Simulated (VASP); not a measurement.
Method: revPBE GGA, VASP's PBE PAW potentials (set 64) (plane waves; VASP 6.6.1).

VASP input:

POSCAR:
```
MoS2
1.0
  1.6009153416  -2.7728664249   0.0000000000
  1.6009153416   2.7728664249   0.0000000000
  0.0000000000   0.0000000000  14.4744531789
Mo S
2 4
Cartesian
  1.6009153416   0.9242906569   3.6186132947
  1.6009153416  -0.9242906569  10.8558398842
  1.6009153416   0.9242906569  12.4199991635
  1.6009153416  -0.9242906569   5.1827725741
  1.6009153416  -0.9242906569   2.0544540154
  1.6009153416   0.9242906569   9.2916806048
```

**INCAR**
```
# general
SYSTEM  = MoS2
PREC    = Accurate
ENCUT   = 520   # plane-wave cut-off (eV)
LREAL   = F
LASPH   = T

# electronic loop
EDIFF   = 1E-6   # SCF stop (eV)
NELM    = 100
ALGO    = Normal
LMAXMIX = 4   # l cut-off of mixed one-centre charges

# smearing
ISMEAR  = 0
SIGMA   = 0.05

# functional
GGA     = RE

# ions
IBRION  = 2
NSW     = 60   # most ionic steps
ISIF    = 3
EDIFFG  = -0.02   # ionic stop

# output
LWAVE   = F
LCHARG  = F
```

KPOINTS:
```
K-points
0
gamma
7 7 2
```

POTCAR, in this order: Mo_sv S (PBE.64 set). Program: vasp_std.

Energy and stress use the plane-wave basis of the starting cell. Without a dispersion term in the relaxation, distances and binding between the weakly bound layers, chains or molecules are unreliable, and so is what depends on them.

Question: Estimate the energy per atom (σ→0), volume per atom.

Answer: 
```json
{
 "energy per atom (σ→0)": "-6945 meV/atom",
 "volume_per_atom": "24.02 Å^3/atom"
}
```

### OSZICAR
```
...
DAV:   2    -0.416689753679E+02    0.17949E-03   -0.12099E-03  1156   0.229E-01    0.489E-02
DAV:   3    -0.416689338166E+02    0.41551E-04   -0.33153E-04  1143   0.776E-02    0.355E-02
DAV:   4    -0.416689217859E+02    0.12031E-04   -0.50804E-05  1144   0.435E-02    0.920E-03
DAV:   5    -0.416689198650E+02    0.19209E-05   -0.10454E-05  1253   0.181E-02    0.108E-02
DAV:   6    -0.416689184696E+02    0.13954E-05   -0.94088E-07   595   0.623E-03    0.518E-03
DAV:   7    -0.416689171577E+02    0.13120E-05   -0.70920E-07   594   0.487E-03    0.162E-03
DAV:   8    -0.416689170978E+02    0.59836E-07   -0.98271E-08   594   0.204E-03
  18 F= -.41668917E+02 E0= -.41668917E+02  d E =-.445702E-03
```

The compound is MoS2 in the 2H layered structure. This run relaxes it. Symmetry was kept, so distortions that lower it aren't found. The start is the result of an earlier pass.
